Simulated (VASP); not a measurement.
All values below come from revPBE GGA, VASP's PBE PAW potentials (set 64) (plane waves; VASP).

VASP ran on this input.

**KPOINTS**
```
k-points along high-symmetry lines
15
Line-mode
Reciprocal
  0.000000   0.000000   0.000000 ! GAMMA
 -0.500000  -0.500000   0.000000 ! X

 -0.500000  -0.500000   0.000000 ! X
 -0.375000  -0.375000   0.250000 ! U

 -0.375000  -0.000000   0.375000 ! K
  0.000000   0.000000   0.000000 ! GAMMA

  0.000000   0.000000   0.000000 ! GAMMA
 -0.000000  -0.000000   0.500000 ! L

 -0.000000  -0.000000   0.500000 ! L
 -0.500000  -0.250000   0.250000 ! W

 -0.500000  -0.250000   0.250000 ! W
 -0.500000  -0.500000   0.000000 ! X
```

INCAR:
```
SYSTEM  =  HgS
PREC  =  Accurate; ENCUT  =  520; LREAL  =  .FALSE.
LASPH  =  .TRUE.; ICHARG  =  11
EDIFF  =  1E-7; NELM  =  100; ALGO  =  Normal
LMAXMIX  =  6
ISMEAR  =  0; SIGMA  =  0.05
GGA  =  RE
LWAVE  =  .FALSE.; LCHARG  =  .FALSE.; LORBIT  =  11
```

POSCAR:
```
HgS
6.0613220
  0.0000000000   0.4999999804   0.4999999804
  0.4999999804   0.0000000000   0.4999999804
  0.4999999804   0.4999999804   0.0000000000
Hg S
1 1
Cartesian
  0.0000000000   0.0000000000   0.0000000000
  0.2499999902   0.2499999902   0.2499999902
```

POTCAR, in this order: Hg S (PBE.64 set). Program: vasp_std. Read from the step before: CHGCAR.

The run wrote:

**OUTCAR**
```
 ion  position               nearest neighbor table
   1  0.000  0.000  0.000-   2 2.62   2 2.62   2 2.62   2 2.62
   2  0.250  0.250  0.250-   1 2.62   1 2.62   1 2.62   1 2.62
  LATTYP: Found a face centered cubic cell.
 ALAT       =     6.0613217630
 Subroutine PRICEL returns:
 Original cell was already a primitive cell.
 Subroutine GETGRP returns: Found 24 space group operations
The static configuration has the point symmetry T_d .
The dynamic configuration has the point symmetry T_d .
 Subroutine INISYM returns: Found 24 space group operations
   k-points           NKPTS =     90   k-points in BZ     NKDIM =     90   number of bands    NBANDS=     13
   number of dos      NEDOS =    301   number of ions     NIONS =      2
   total plane-waves  NPLWV =  32768
   dimension x,y,z NGX =    32 NGY =   32 NGZ =   32
   dimension x,y,z NGXF=    64 NGYF=   64 NGZF=   64
   ions per type =               1   1
   PREC   = accura    normal or accurate (medium, high low for compatibility)
   ISTART =      0    job   : 0-new  1-cont  2-samecut
   ICHARG =     11    charge: 1-file 2-atom 10-const
   ISPIN  =      1    spin polarized calculation?
   LNONCOLLINEAR =      F non collinear calculations
   LSORBIT =      F    spin-orbit coupling
   INIWAV =      1    electr: 0-lowe 1-rand  2-diag
   ENCUT  =  520.0 eV  38.22 Ry    6.18 a.u.   7.97  7.97  7.97*2*pi/ulx,y,z
   NELM   =    100;   NELMIN=  2; NELMDL= -5     # of ELM steps
   EDIFF  = 0.1E-06   stopping-criterion for ELM
   LREAL  =      F    real-space projection
   NLSPLINE    = F    spline interpolate recip. space projectors
   LMAXMIX     =    6 max onsite mixed and CHGCAR
   VOSKOWN=      0    Vosko Wilk Nusair interpolation
   EDIFFG = 0.1E-05   stopping-criterion for IOM
   NSW    =      0    number of steps for IOM
   NBLOCK =      1;   KBLOCK =      1    inner block; outer block
   IBRION =     -1    ionic relax: 0-MD 1-quasi-New 2-CG
   NFREE  =      0    steps in history (QN), initial steepest desc. (CG)
   ISIF   =      2    stress and relaxation
   ISYM   =      2    0-nonsym 1-usesym 2-fastsym
   TEIN   =    0.0    initial temperature
   TEBEG  =    0.0;   TEEND  =   0.0 temperature during run
   SMASS  =  -3.00    Nose mass-parameter (am)
   PSTRESS=    0.0 pullay stress
   NELECT =      18.0000    total number of electrons
   EFERMI =   0.00;   METHOD = LEGACY
   ISMEAR =     0;   SIGMA  =   0.05  broadening in eV -4-tet -1-fermi 0-gaus
   IALGO  =     38    algorithm
   LDIAG  =      T    sub-space diagonalisation (order eigenvalues)
   IMIX   =      4    mixing-type and parameters
     AMIX     =   0.40;   BMIX     =  1.00
     AMIX_MAG =   1.60;   BMIX_MAG =  1.00
     AMIN     =   0.10
   GGA     = RE    functional components
   VOSKOWN =     0    Vosko Wilk Nusair interpolation
   LHFCALC =     F    Hartree Fock is set to
   LHFONE  =     F    Hartree Fock one center treatment
   AEXX    =    0.0000 exact exchange contribution
   IVDW    =     0    specifies the selected vdW correction
   LEPSILON=     F    determine dielectric tensor
   LRPA    =     F    only Hartree local field effects (RPA)
  energy-cutoff  :      520.00
  volume of cell :       55.67
      direct lattice vectors                 reciprocal lattice vectors
     0.000000000  3.030660881  3.030660881    -0.164980517  0.164980517  0.164980517
     3.030660881  0.000000000  3.030660881     0.164980517 -0.164980517  0.164980517
     3.030660881  3.030660881  0.000000000     0.164980517  0.164980517 -0.164980517
 k-point     1 :   0.0000 0.0000 0.0000  plane waves:    1459
 k-point     2 :  -0.0357-0.0357 0.0000  plane waves:    1463
 k-point     3 :  -0.0714-0.0714 0.0000  plane waves:    1463
 k-point     4 :  -0.1071-0.1071 0.0000  plane waves:    1467
 k-point     5 :  -0.1429-0.1429 0.0000  plane waves:    1475
 k-point     6 :  -0.1786-0.1786 0.0000  plane waves:    1483
 k-point     7 :  -0.2143-0.2143 0.0000  plane waves:    1487
 k-point     8 :  -0.2500-0.2500 0.0000  plane waves:    1491
 k-point     9 :  -0.2857-0.2857 0.0000  plane waves:    1491
 k-point    10 :  -0.3214-0.3214 0.0000  plane waves:    1495
...
```

OSZICAR:
```
       N       E                     dE             d eps       ncg     rms          rms(c)
DAV:   1     0.115173180728E+03    0.11517E+03   -0.88779E+03  2356   0.123E+03
DAV:   2     0.167456703133E+01   -0.11350E+03   -0.10781E+03  2695   0.287E+02
DAV:   3    -0.320478175441E+01   -0.48793E+01   -0.48403E+01  2780   0.601E+01
DAV:   4    -0.324430027011E+01   -0.39519E-01   -0.39502E-01  2670   0.555E+00
DAV:   5    -0.324490948974E+01   -0.60922E-03   -0.60921E-03  2825   0.676E-01
DAV:   6    -0.324492353052E+01   -0.14041E-04   -0.14041E-04  2730   0.955E-02
DAV:   7    -0.324492392492E+01   -0.39440E-06   -0.39440E-06  2815   0.151E-02
DAV:   8    -0.324492393656E+01   -0.11644E-07   -0.11781E-07  2382   0.249E-03
   1 F= -.32449239E+01 E0= -.32432730E+01  d E =-.330183E-02
```

### OUTCAR
```
 val. band max:        1.1977096058   @ k =   0.0000   0.0000   0.0000

 cond. band min:       1.3407035112   @ k =   0.0000   0.0000   0.0357



 k-point     1 :       0.0000    0.0000    0.0000
  band No.  band energies     occupation
      1     -11.3208      2.00000
      2      -5.2938      2.00000
      3      -5.2938      2.00000
      4      -5.2938      2.00000
      5      -4.5895      2.00000
      6      -4.5895      2.00000
      7       0.7110      2.00000
      8       1.1977      1.51257
      9       1.1977      1.51257
     10       1.1977      1.51257
     11       7.4129      0.00000
     12       7.4129      0.00000
     13       7.4129      0.00000

 k-point     2 :      -0.0357   -0.0357    0.0000
  band No.  band energies     occupation
      1     -11.3141      2.00000
      2      -5.2935      2.00000
      3      -5.2889      2.00000
      4      -5.2889      2.00000
      5      -4.5915      2.00000
      6      -4.5880      2.00000
      7       0.5176      2.00000
      8       1.1700      1.86051
      9       1.1700      1.86051
     10       1.3983      0.00000
     11       7.3287      0.00000
     12       7.4469      0.00000
     13       7.4469      0.00000

 k-point     3 :      -0.0714   -0.0714    0.0000
  band No.  band energies     occupation
      1     -11.2942      2.00000
      2      -5.2921      2.00000
      3      -5.2744      2.00000
      4      -5.2744      2.00000
      5      -4.5974      2.00000
      6      -4.5837      2.00000
      7       0.1959      2.00000
      8       1.0894      1.99983
      9       1.0894      1.99983
     10       1.7402      0.00000
     11       7.1080      0.00000
     12       7.5470      0.00000
     13       7.5470      0.00000

 k-point     4 :      -0.1071   -0.1071    0.0000
  band No.  band energies     occupation
      1     -11.2620      2.00000
      2      -5.2886      2.00000
      3      -5.2506      2.00000
      4      -5.2506      2.00000
...
```

The density is held fixed in this step, so its total energy and stress have no physical meaning. Unless said otherwise, spin-orbit coupling is left out, though it shifts the bands of the heavy elements here.

The compound is HgS in the zinc blende structure, metacinnabar; cinnabar is the stable form. It was relaxed first, which changed the volume by +11 %.
